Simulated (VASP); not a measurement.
# Be8C (C/Be(0001)) in VASP: relaxation of the atoms with PBE

Aim: the relaxation of the atoms of Be8C (C/Be(0001)) with PBE.

Program: VASP 6.6.1. These are calculated values, not measurements. Logs are shortened: lines on timing, memory, paths and dates and some standing lists are left out, and cuts for length are marked.

### 1 The cell of the first run

The cell holds a slab with vacuum, 18 atoms: a = 4.580 Å, b = 4.580 Å, c = 24.529 Å, α = 90.00°, β = 90.00°, γ = 60.00°.

### 2 Relaxation of the atoms, PBE

Input file INCAR:

```
SYSTEM = Be8C
  ALGO = Normal
  DIPOL = 0.5 0.5 0.494
  EDIFF = 1E-6
  EDIFFG = -0.02
  ENCUT = 520
  GGA = PE
  IBRION = 2
  IDIPOL = 3
  ISIF = 2
  ISMEAR = -1
  KPAR = 4
  LASPH = .TRUE.
  LCHARG = .FALSE.
  LDIPOL = .TRUE.
  LREAL = Auto
  LWAVE = .FALSE.
  NELM = 100
  NSW = 80
  PREC = Accurate
  SIGMA = 0.1
```

Input file KPOINTS:

```
k-points
0
G
  8 8 1
  0 0 0
```

Input file POSCAR:

```
Be8C
1.0
    4.5800000000      0.0000000000      0.0000000000
    2.2900000000      3.9663963494      0.0000000000
    0.0000000000      0.0000000000     24.5287514381
Be C
16 2
Selective dynamics
Direct
    0.3333333333      0.3333333333      0.3669163521  F F F
    0.0000000000      0.0000000000      0.4400637769  F F F
    0.3333333333      0.3333333333      0.5134625561  T T T
    0.0000000000      0.0000000000      0.5882315217  T T T
    0.3333333333      0.8333333333      0.3669163521  F F F
    0.0000000000      0.5000000000      0.4400637769  F F F
    0.3333333333      0.8333333333      0.5134625561  T T T
    0.0000000000      0.5000000000      0.5882315217  T T T
    0.8333333333      0.3333333333      0.3669163521  F F F
    0.5000000000      0.0000000000      0.4400637769  F F F
    0.8333333333      0.3333333333      0.5134625561  T T T
    0.5000000000      0.0000000000      0.5882315217  T T T
    0.8333333333      0.8333333333      0.3669163521  F F F
    0.5000000000      0.5000000000      0.4400637769  F F F
    0.8333333333      0.8333333333      0.5134625561  T T T
    0.5000000000      0.5000000000      0.5882315217  T T T
    0.3333333333      0.3333333333      0.6330836479  T T T
    0.8333333333      0.3333333333      0.6330836479  T T T
```

Potentials or basis: VASP PAW PBE potentials, release 64 (Be, C).

Run with:

```bash
$ cat potpaw_PBE.64/Be/POTCAR potpaw_PBE.64/C/POTCAR > POTCAR
$ mpirun -np 4 vasp_std > vasp.out
```

OUTCAR:

```text
SYSTEM = Be8C
   EDIFF = 1E-6
   EDIFFG = -0.02
   ENCUT = 520
   GGA = PE
   IBRION = 2
   ISIF = 2
   ISMEAR = -1
   LASPH = .TRUE.
   LREAL = Auto
   NELM = 100
   NSW = 80
   PREC = Accurate

 ion  position               nearest neighbor table
   1  0.333  0.333  0.367-   6 2.23  10 2.23  14 2.23   9 2.29   9 2.29   5 2.29  13 2.29   5 2.29
                            13 2.29
   2  0.000  0.000  0.440-   5 2.23   9 2.23  13 2.23   7 2.23  11 2.23  15 2.23  10 2.29  10 2.29
                             6 2.29  14 2.29   6 2.29  14 2.29
   3  0.333  0.333  0.513-   6 2.23  10 2.23  14 2.23   8 2.26  12 2.26  16 2.26  11 2.29  11 2.29
                             7 2.29  15 2.29   7 2.29  15 2.29
   4  0.000  0.000  0.588-  18 1.72   7 2.26  11 2.26  15 2.26  12 2.29  12 2.29   8 2.29  16 2.29
                             8 2.29  16 2.29
   5  0.333  0.833  0.367-   2 2.23  14 2.23  10 2.23  13 2.29  13 2.29   1 2.29   9 2.29   9 2.29
                             1 2.29
   6  0.000  0.500  0.440-   1 2.23  13 2.23   9 2.23   3 2.23  15 2.23  11 2.23  14 2.29  14 2.29
                             2 2.29  10 2.29  10 2.29   2 2.29
   7  0.333  0.833  0.513-   2 2.23  14 2.23  10 2.23   4 2.26  16 2.26  12 2.26  15 2.29  15 2.29
                             3 2.29  11 2.29  11 2.29   3 2.29
   8  0.000  0.500  0.588-  17 1.72  18 1.72   3 2.26  15 2.26  11 2.26  16 2.29  16 2.29   4 2.29
                            12 2.29  12 2.29   4 2.29
   9  0.833  0.333  0.367-  14 2.23   2 2.23   6 2.23   1 2.29   1 2.29   5 2.29  13 2.29  13 2.29
                             5 2.29
  10  0.500  0.000  0.440-  13 2.23   1 2.23   5 2.23  15 2.23   3 2.23   7 2.23   2 2.29   2 2.29
                             6 2.29  14 2.29  14 2.29   6 2.29
  11  0.833  0.333  0.513-  14 2.23   2 2.23   6 2.23  16 2.26   4 2.26   8 2.26   3 2.29   3 2.29
                             7 2.29  15 2.29  15 2.29   7 2.29
  12  0.500  0.000  0.588-  17 1.72  15 2.26   3 2.26   7 2.26   4 2.29   4 2.29   8 2.29  16 2.29
                            16 2.29   8 2.29
  13  0.833  0.833  0.367-  10 2.23   6 2.23   2 2.23   5 2.29   5 2.29   1 2.29   9 2.29   1 2.29
                             9 2.29
  14  0.500  0.500  0.440-   9 2.23   5 2.23   1 2.23  11 2.23   7 2.23   3 2.23   6 2.29   6 2.29
                             2 2.29  10 2.29   2 2.29  10 2.29
  15  0.833  0.833  0.513-  10 2.23   6 2.23   2 2.23  12 2.26   8 2.26   4 2.26   7 2.29   7 2.29
                             3 2.29  11 2.29   3 2.29  11 2.29
  16  0.500  0.500  0.588-  18 1.72  17 1.72  11 2.26   7 2.26   3 2.26   8 2.29   8 2.29   4 2.29
                            12 2.29   4 2.29  12 2.29
  17  0.333  0.333  0.633-   8 1.72  12 1.72  16 1.72
  18  0.833  0.333  0.633-  16 1.72   4 1.72   8 1.72

  LATTYP: Found a hexagonal cell.
 ALAT       =     4.5800000001
 C/A-ratio  =     5.3556225847

  Lattice vectors:

 A1 = (  -2.2900000000,  -3.9663963494,   0.0000000000)
 A2 = (   4.5800000000,   0.0000000000,   0.0000000000)
 A3 = (   0.0000000000,   0.0000000000,  24.5287514381)
[... 222 lines left out ...]
 maximum number of plane-waves:     12059
 NGX is ok and might be reduce to    36
   NGX = 17   NGY = 17   NGZ = 91

--------------------------------------- Ionic step        1  -------------------------------------------

 number of electron      39.9999999 magnetization

 Free energy of the ion-electron system (eV)
  ---------------------------------------------------
  ext. energy  EPLUGINS =         0.00000000
  ---------------------------------------------------
  free energy    TOTEN  =       -68.38703386 eV

  energy without entropy =      -68.19676878  energy(sigma->0) =      -68.29190132

------------------------ aborting loop because EDIFF is reached ----------------------------------------

  FORCE on cell =-STRESS in cart. coord.  units (eV):
  Direction    XX          YY          ZZ          XY          YZ          ZX
  --------------------------------------------------------------------------------------
  -------------------------------------------------------------------------------------
  Total       -6.9150383     -4.2366579      2.8123682      0.0000000     -1.7475115      0.0000000
  in kB      -24.8638366    -15.2334036     10.1122019      0.0000000     -6.2833838      0.0000000
  external PRESSURE =      -9.9950128 kB  Pullay stress =       0.0000000 kB
[... 137 lines left out ...]
  FREE ENERGIE OF THE ION-ELECTRON SYSTEM (eV)
  ---------------------------------------------------
  free  energy   TOTEN  =       -68.4999180268 eV

  energy  without entropy=      -68.3141666891  energy(sigma->0) =      -68.40704236

[... ionic steps 4 to 14 ...]

--------------------------------------- Ionic step       15  -------------------------------------------

 number of electron      40.0000000 magnetization

------------------------ aborting loop because EDIFF is reached ----------------------------------------
[... 99 lines left out ...]
--------------------------------------- Ionic step       17  -------------------------------------------

 number of electron      40.0000000 magnetization

 dipolmoment           0.000000      0.000000      0.169226 electrons x Angstroem

 Free energy of the ion-electron system (eV)
  ---------------------------------------------------
  ext. energy  EPLUGINS =         0.00000000
  ---------------------------------------------------
  free energy    TOTEN  =       -68.52785848 eV

  energy without entropy =      -68.34398942  energy(sigma->0) =      -68.43592395

 E-fermi :  -2.0373     XC(G=0):  -4.2558

 val. band max:       -2.0445441164   @ k =  -0.2500   0.3750   0.0000
 cond. band min:      -2.0175860567   @ k =   0.3750   0.1250   0.0000
 fundamental gap:      0.0269580598
 Fermi energy:        -2.0373011740

 k-point     1 :       0.0000    0.0000    0.0000
  band No.  band energies     occupation
      1     -14.4095      2.00000
      2     -12.0646      2.00000
      3     -10.4261      2.00000
      4     -10.3824      2.00000
      5      -8.2267      2.00000
      6      -6.9955      2.00000
[... 682 lines left out ...]
     29       3.0357      0.00000
     30       3.3149      0.00000

------------------------ aborting loop because EDIFF is reached ----------------------------------------

 vacuum level on the upper side and lower side of the slab       (xc-potential included)         0.690        -0.973

  FORCE on cell =-STRESS in cart. coord.  units (eV):
  Direction    XX          YY          ZZ          XY          YZ          ZX
  --------------------------------------------------------------------------------------
  -------------------------------------------------------------------------------------
  Total      -10.3089211     -4.7264115      0.7059105      0.0000000     -0.1860764      0.0000000
  in kB      -37.0669430    -16.9943706      2.5381845      0.0000000     -0.6690598      0.0000000
  external PRESSURE =     -17.1743763 kB  Pullay stress =       0.0000000 kB
[... 33 lines left out ...]
  FREE ENERGIE OF THE ION-ELECTRON SYSTEM (eV)
  ---------------------------------------------------
  free  energy   TOTEN  =       -68.5278584776 eV

  energy  without entropy=      -68.3439894187  energy(sigma->0) =      -68.43592395

 reached required accuracy - stopping structural energy minimisation

 vacuum level on the upper side and lower side of the slab         4.747         3.050
```

CONTCAR:

```text
Be8C
   1.00000000000000
     4.5800000000000001    0.0000000000000000    0.0000000000000000
     2.2900000000000000    3.9663963494000001    0.0000000000000000
     0.0000000000000000    0.0000000000000000   24.5287514380999987
  Be              C
    16     2
[... 14 lines left out ...]
     0.8333333332999970    0.8333333332999970    0.3669163520999987   F   F   F
     0.5000000000000000    0.5000000000000000    0.4400637768999971   F   F   F
     0.8323224349410512    0.8353551300178886    0.5161541808819694   T   T   T
     0.5001928958173716    0.4996142083652569    0.5882147771770218   T   T   T
     0.3405557742947850    0.3188884513104212    0.6360914412833527   T   T   T
[... 5 lines left out ...]
  0.00000000E+00  0.00000000E+00  0.00000000E+00
  0.00000000E+00  0.00000000E+00  0.00000000E+00
  0.00000000E+00  0.00000000E+00  0.00000000E+00
[... 10 lines left out ...]
  0.00000000E+00  0.00000000E+00  0.00000000E+00
  0.00000000E+00  0.00000000E+00  0.00000000E+00
```

Run time: 29 min. Hardware: 4 MPI ranks of Intel Xeon Platinum 8375C at 2.90GHz (Ice Lake), shared host; peak memory 0.71 GiB.

Results:

| Quantity | Value |
| --- | --- |
| Free energy | -68.5279 eV |
| Energy gained by relaxing | 7.8 meV/atom |
| Ionic steps | 17 |
| Band gap on the k mesh | zero (band 20 reaches -1.77 eV, above the bottom of band 21 at -2.78 eV) |

Step by step:
| step | energy change (eV) | largest force on free atoms (eV/Å) | pressure (GPa) |
| --- | --- | --- | --- |
| 1 | 0.0000 | 0.9641 | -1.00 |
| 2 | -0.1083 | 0.2717 | -1.42 |
| 3 | -0.1129 | 0.2442 | -1.51 |
| 4 | -0.1239 | 0.1273 | -1.49 |
| 5 | -0.1300 | 0.1026 | -1.44 |
| 6 | -0.1300 | 0.1008 | -1.44 |
| 7 | -0.1319 | 0.0644 | -1.47 |
| 8 | -0.1322 | 0.0959 | -1.49 |
| 9 | -0.1339 | 0.0801 | -1.50 |
| 10 | -0.1363 | 0.0459 | -1.53 |
| 11 | -0.1362 | 0.1338 | -1.58 |
| 12 | -0.1371 | 0.0844 | -1.55 |
| 13 | -0.1386 | 0.0550 | -1.61 |
| 14 | -0.1394 | 0.0619 | -1.68 |
| 15 | -0.1405 | 0.0437 | -1.69 |
| 16 | -0.1405 | 0.0413 | -1.69 |
| 17 | -0.1408 | 0.0157 | -1.72 |

Final structure:
```yaml
crystal:
  lattice:
    - [4.58000, 0.00000, 0.00000]
    - [2.29000, 3.96640, 0.00000]
    - [0.00000, 0.00000, 24.52875]
  atoms:
    - { symbol: Be, position: [0.33333, 0.33333, 0.36692] }
    - { symbol: Be, position: [0.00000, 0.00000, 0.44006] }
    - { symbol: Be, position: [0.33325, 0.33351, 0.51192] }
    - { symbol: Be, position: [0.00912, 0.98176, 0.59232] }
    - { symbol: Be, position: [0.33333, 0.83333, 0.36692] }
    - { symbol: Be, position: [0.00000, 0.50000, 0.44006] }
    - { symbol: Be, position: [0.33232, 0.83536, 0.51615] }
    - { symbol: Be, position: [0.00019, 0.49961, 0.58821] }
    - { symbol: Be, position: [0.83333, 0.33333, 0.36692] }
    - { symbol: Be, position: [0.50000, 0.00000, 0.44006] }
    - { symbol: Be, position: [0.83325, 0.33351, 0.51192] }
    - { symbol: Be, position: [0.50912, 0.98176, 0.59232] }
    - { symbol: Be, position: [0.83333, 0.83333, 0.36692] }
    - { symbol: Be, position: [0.50000, 0.50000, 0.44006] }
    - { symbol: Be, position: [0.83232, 0.83536, 0.51615] }
    - { symbol: Be, position: [0.50019, 0.49961, 0.58821] }
    - { symbol: C, position: [0.34056, 0.31889, 0.63609] }
    - { symbol: C, position: [0.84056, 0.31889, 0.63609] }
```
